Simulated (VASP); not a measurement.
OSZICAR of a VASP run on ZrC (space group Fm-3m):

**OSZICAR**
```
       N       E                     dE             d eps       ncg     rms          rms(c)
DAV:   1     0.868612266068E+02    0.86861E+02   -0.77203E+03  1128   0.111E+03
DAV:   2    -0.185845628400E+02   -0.10545E+03   -0.98832E+02  1344   0.301E+02
DAV:   3    -0.226239893185E+02   -0.40394E+01   -0.39681E+01  1572   0.537E+01
DAV:   4    -0.227688284809E+02   -0.14484E+00   -0.14478E+00  1432   0.992E+00
DAV:   5    -0.227736413873E+02   -0.48129E-02   -0.48127E-02  1636   0.145E+00    0.235E+01
DAV:   6    -0.195000477861E+02    0.32736E+01   -0.15299E+01  1260   0.282E+01    0.925E+00
DAV:   7    -0.194067656245E+02    0.93282E-01   -0.61553E-01  1316   0.643E+00    0.666E+00
DAV:   8    -0.194037409157E+02    0.30247E-02   -0.11533E-01  1248   0.318E+00    0.156E+00
DAV:   9    -0.193995302658E+02    0.42106E-02   -0.28220E-02  1364   0.110E+00    0.467E-01
DAV:  10    -0.193998384074E+02   -0.30814E-03   -0.18607E-03  1320   0.546E-01    0.360E-01
DAV:  11    -0.193996623808E+02    0.17603E-03   -0.60057E-04  1260   0.189E-01    0.170E-02
DAV:  12    -0.193996587302E+02    0.36506E-05   -0.11083E-05  1636   0.352E-02    0.966E-03
DAV:  13    -0.193996582582E+02    0.47201E-06   -0.26721E-07  1348   0.478E-03    0.109E-03
DAV:  14    -0.193996581990E+02    0.59169E-07   -0.27129E-08  1376   0.113E-03    0.426E-04
DAV:  15    -0.193996581907E+02    0.83196E-08   -0.13549E-09   652   0.341E-04
   1 F= -.19399658E+02 E0= -.19396572E+02  d E =-.617245E-02
 Linear response reoptimize wavefunctions
DAV:   1    -0.193996581925E+02   -0.17717E-08   -0.31592E-10   728   0.133E-04
DAV:   2    -0.193996581924E+02    0.21828E-10   -0.97388E-11   632   0.664E-05
 Linear response DOF=           2
 Linear response progress:
  Degree of freedom:   1/  2
       N       E                     dE             d eps       ncg     rms          rms(c)
RMM:   1    -0.690550356352E+00   -0.69055E+00    0.26438E+00  2848   0.169E+01
RMM:   2    -0.642086326079E+00    0.48464E-01   -0.17085E-01  3957   0.314E+00    0.199E-01
RMM:   3    -0.644052006737E+00   -0.19657E-02   -0.33843E-02  4694   0.102E+00    0.768E-02
RMM:   4    -0.645725817394E+00   -0.16738E-02   -0.62473E-03  5405   0.392E-01    0.384E-02
RMM:   5    -0.646263052940E+00   -0.53724E-03   -0.83768E-04  5358   0.150E-01    0.192E-02
RMM:   6    -0.646290362877E+00   -0.27310E-04   -0.19385E-04  5485   0.682E-02    0.234E-03
RMM:   7    -0.646275295580E+00    0.15067E-04   -0.45633E-05  5763   0.291E-02    0.139E-03
RMM:   8    -0.646276397433E+00   -0.11019E-05   -0.13773E-05  5896   0.145E-02    0.988E-04
RMM:   9    -0.646279305940E+00   -0.29085E-05   -0.69096E-06  5734   0.843E-03    0.511E-04
RMM:  10    -0.646281003087E+00   -0.16971E-05   -0.39668E-06  5909   0.531E-03    0.590E-05
RMM:  11    -0.646281587922E+00   -0.58483E-06   -0.50441E-06  6108   0.355E-03    0.153E-04
RMM:  12    -0.646282683322E+00   -0.10954E-05   -0.48494E-06  6058   0.270E-03    0.142E-04
RMM:  13    -0.646282161741E+00    0.52158E-06   -0.42338E-06  5873   0.215E-03    0.139E-04
RMM:  14    -0.646283887713E+00   -0.17260E-05   -0.36694E-06  5424   0.188E-03    0.897E-05
RMM:  15    -0.646284748628E+00   -0.86091E-06   -0.28750E-06  5947   0.151E-03    0.897E-05
RMM:  16    -0.646285434604E+00   -0.68598E-06   -0.25445E-06  5894   0.129E-03    0.899E-05
RMM:  17    -0.646285290246E+00    0.14436E-06   -0.20349E-06  5763   0.110E-03    0.112E-04
RMM:  18    -0.646285532658E+00   -0.24241E-06   -0.18348E-06  5777   0.964E-04    0.113E-04
RMM:  19    -0.646285429932E+00    0.10273E-06   -0.14901E-06  5606   0.846E-04    0.125E-04
RMM:  20    -0.646285556372E+00   -0.12644E-06   -0.13455E-06  5607   0.745E-04    0.135E-04
RMM:  21    -0.646285745620E+00   -0.18925E-06   -0.10860E-06  5277   0.666E-04    0.143E-04
RMM:  22    -0.646285794466E+00   -0.48846E-07   -0.99302E-07  5773   0.588E-04    0.151E-04
RMM:  23    -0.646285352777E+00    0.44169E-06   -0.79223E-07  5635   0.544E-04    0.176E-04
RMM:  24    -0.646285408008E+00   -0.55231E-07   -0.73460E-07  5105   0.472E-04    0.181E-04
RMM:  25    -0.646285396368E+00    0.11640E-07   -0.58088E-07  4594   0.424E-04    0.188E-04
RMM:  26    -0.646285351200E+00    0.45169E-07   -0.54132E-07  4946   0.384E-04    0.194E-04
 Linear response progress:
  Degree of freedom:   2/  2
       N       E                     dE             d eps       ncg     rms          rms(c)
RMM:   1    -0.123652813076E+00   -0.12365E+00   -0.72706E-03  5395   0.193E+00
RMM:   2    -0.118218278634E+00    0.54345E-02   -0.60014E-03  4646   0.424E-01    0.137E-01
RMM:   3    -0.118992441820E+00   -0.77416E-03   -0.21739E-03  4373   0.216E-01    0.645E-02
RMM:   4    -0.120035097703E+00   -0.10427E-02   -0.75055E-04  4505   0.147E-01    0.180E-02
RMM:   5    -0.120179035289E+00   -0.14394E-03   -0.20786E-04  5115   0.554E-02    0.596E-03
RMM:   6    -0.120188538048E+00   -0.95028E-05   -0.27275E-05  5392   0.193E-02    0.274E-03
RMM:   7    -0.120183542670E+00    0.49954E-05   -0.37472E-05  5063   0.852E-03    0.687E-04
RMM:   8    -0.120186683541E+00   -0.31409E-05   -0.44777E-05  5593   0.380E-03    0.375E-04
RMM:   9    -0.120187816343E+00   -0.11328E-05   -0.23975E-05  5398   0.184E-03    0.120E-04
RMM:  10    -0.120187753804E+00    0.62539E-07   -0.16565E-05  5549   0.918E-04    0.273E-05
RMM:  11    -0.120187931509E+00   -0.17770E-06   -0.80968E-06  5644   0.468E-04    0.178E-05
RMM:  12    -0.120187845444E+00    0.86065E-07   -0.49014E-06  5677   0.242E-04    0.136E-05
RMM:  13    -0.120187853619E+00   -0.81752E-08   -0.26069E-06  5774   0.132E-04    0.107E-05
RMM:  14    -0.120187855085E+00   -0.14659E-08   -0.16475E-06  5389   0.755E-05    0.148E-05
RMM:  15    -0.120187869808E+00   -0.14723E-07   -0.87285E-07  5395   0.484E-05    0.169E-05
RMM:  16    -0.120187868766E+00    0.10421E-08   -0.58934E-07  5114   0.330E-05    0.180E-05
RMM:  17    -0.120187862667E+00    0.60988E-08   -0.35054E-07  5107   0.243E-05    0.166E-05
 Linear response finished
```

Task: Which electronic solver shows in the log?

Result: It is blocked Davidson (ALGO = Normal, or the opening steps of other solvers) for the ground state, and then RMM-DIIS for the linear response (IBRION = 8). The INCAR had ALGO = Normal, so the RMM lines here are no sign of ALGO = Fast or VeryFast.

Task: Can the final energy be trusted as converged?

Result: Self-consistency was reached. It stopped with EDIFF = 1E-8, NELM = 100 (PBE GGA, plane waves, VASP's PBE PAW potentials (set 64)).

The structure is a typed ZrC crystal (Fm-3m). The cell was not relaxed at this level. The run is one of a series of settings (EDIFF = 1E-8, IBRION = 8, LEPSILON = .FALSE., NSW = 1 against the base run), some of them coarse on purpose.
